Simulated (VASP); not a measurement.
Method: r2SCAN meta-GGA, VASP's PBE PAW potentials (set 64) (plane waves; VASP 6.6.1).

VASP ran on this input.

KPOINTS:
```
Automatic mesh
0
Gamma
10 10 10
0 0 0
```

POSCAR:
```
Ag2S
1.0
  0.0000000000   3.0901586362   3.0901586362
  3.0901586362   0.0000000000   3.0901586362
  3.0901586362   3.0901586362   0.0000000000
Ag S
2 1
direct
  0.7500000000   0.7500000000   0.7500000000
  0.2500000000   0.2500000000   0.2500000000
  0.0000000000   0.0000000000   0.0000000000
```

### INCAR
```
! general
SYSTEM =Ag2S
PREC   =Accurate
ENCUT  =400   ! plane-wave cut-off (eV)
LREAL  =.FALSE.   ! projection in real space or not
LASPH  =.TRUE.

! electronic loop
EDIFF  =1E-7   ! SCF stop (eV)
NELM   =100
ALGO   =Normal   ! blocked Davidson
LMAXMIX=4   ! l cut-off of mixed one-centre charges
LMIXTAU=.TRUE.

! smearing
ISMEAR =-5   ! tetrahedra, Bloechl

! functional
METAGGA=R2SCAN

! ions
ISIF   =2

! output
LWAVE  =.FALSE.
LCHARG =.FALSE.
LORBIT =11
NEDOS  =601
```

KPOINTS_OPT:
```
k-points along high-symmetry lines
10
Line-mode
Reciprocal
  0.000000   0.000000   0.000000 ! GAMMA
  0.500000   0.000000   0.500000 ! X

  0.500000   0.000000   0.500000 ! X
  0.625000   0.250000   0.625000 ! U

  0.375000   0.375000   0.750000 ! K
  0.000000   0.000000   0.000000 ! GAMMA

  0.000000   0.000000   0.000000 ! GAMMA
  0.500000   0.500000   0.500000 ! L

  0.500000   0.500000   0.500000 ! L
  0.500000   0.250000   0.750000 ! W

  0.500000   0.250000   0.750000 ! W
  0.500000   0.000000   0.500000 ! X
```

POTCAR, in this order: Ag S (PBE.64 set). Program: vasp_std.

The run wrote:

File OSZICAR:
```
       N       E                     dE             d eps       ncg     rms          rms(c)
DAV:   1     0.886418095156E+02    0.88642E+02   -0.12399E+04  1692   0.121E+03
DAV:   2    -0.541932946082E+02   -0.14284E+03   -0.13852E+03  1860   0.268E+02
DAV:   3    -0.590177289272E+02   -0.48244E+01   -0.47892E+01  1960   0.495E+01
DAV:   4    -0.590676007941E+02   -0.49872E-01   -0.49832E-01  1832   0.523E+00
DAV:   5    -0.590683378076E+02   -0.73701E-03   -0.73699E-03  2002   0.650E-01    0.106E+01
DAV:   6    -0.506957233414E+02    0.83726E+01   -0.11436E+01  1704   0.367E+01    0.113E+01
DAV:   7    -0.509123367548E+02   -0.21661E+00   -0.83947E-01  1704   0.935E+00    0.606E+00
DAV:   8    -0.507586742200E+02    0.15366E+00   -0.51682E-01  1696   0.606E+00    0.176E+00
DAV:   9    -0.509147777609E+02   -0.15610E+00   -0.12664E-01  1712   0.278E+00    0.556E-01
DAV:  10    -0.509134619741E+02    0.13158E-02   -0.60173E-03  1802   0.895E-01    0.250E-01
DAV:  11    -0.509133970859E+02    0.64888E-04   -0.48276E-03  1718   0.623E-01    0.131E-01
DAV:  12    -0.509135140693E+02   -0.11698E-03   -0.15293E-03  1710   0.343E-01    0.670E-02
DAV:  13    -0.509135728517E+02   -0.58782E-04   -0.64973E-04  1712   0.256E-01    0.776E-02
DAV:  14    -0.509138870838E+02   -0.31423E-03   -0.14465E-04  1722   0.136E-01    0.373E-02
DAV:  15    -0.509139087751E+02   -0.21691E-04   -0.84493E-05  1816   0.838E-02    0.996E-03
DAV:  16    -0.509139139441E+02   -0.51690E-05   -0.52039E-06  1734   0.213E-02    0.262E-03
DAV:  17    -0.509139140194E+02   -0.75358E-07   -0.31890E-07  1726   0.604E-03
   1 F= -.50913914E+02 E0= -.50913914E+02  d E =0.000000E+00
       N       E                     dE             ncg
       N       E                     dE             ncg
```

File OUTCAR:
```
------------------------ aborting loop because EDIFF is reached ----------------------------------------
  FORCE on cell =-STRESS in cart. coord.  units (eV):
  Direction    XX          YY          ZZ          XY          YZ          ZX
  --------------------------------------------------------------------------------------
  Total        0.0308746      0.0308746      0.0308746     -0.0000000      0.0000000      0.0000000
  in kB        0.8381834      0.8381834      0.8381834     -0.0000000      0.0000000      0.0000000
  external PRESSURE =       0.8381834 kB  Pullay stress =       0.0000000 kB
  volume of cell :       59.02
      direct lattice vectors                 reciprocal lattice vectors
     0.000000000  3.090158636  3.090158636    -0.161803991  0.161803991  0.161803991
     3.090158636  0.000000000  3.090158636     0.161803991 -0.161803991  0.161803991
     3.090158636  3.090158636  0.000000000     0.161803991  0.161803991 -0.161803991
 POSITION                                       TOTAL-FORCE (eV/Angst)
 -----------------------------------------------------------------------------------
      4.63524      4.63524      4.63524        -0.000000      0.000000      0.000000
      1.54508      1.54508      1.54508         0.000000      0.000000      0.000000
      0.00000      0.00000      0.00000        -0.000000     -0.000000     -0.000000
 -----------------------------------------------------------------------------------
    total drift:                               -0.000000      0.000000      0.000000
  FREE ENERGIE OF THE ION-ELECTRON SYSTEM (eV)
  ---------------------------------------------------
  free  energy   TOTEN  =       -50.9139140194 eV

  energy  without entropy=      -50.9139140194  energy(sigma->0) =      -50.91391402

 total charge

# of ion       s       p       d       tot
------------------------------------------
    1        0.303   0.230   9.295   9.828
    2        0.303   0.230   9.295   9.828
    3        1.321   2.334   0.000   3.655
--------------------------------------------------
tot          1.927   2.795  18.589  23.311
```
(Selected blocks of OUTCAR.)

For a metal the tetrahedron method with Blöchl corrections gives inexact stress and forces.

The structure comes from a computed database's Ag2S entry (Fm-3m); how it stands against other phases isn't given here. It was relaxed first.
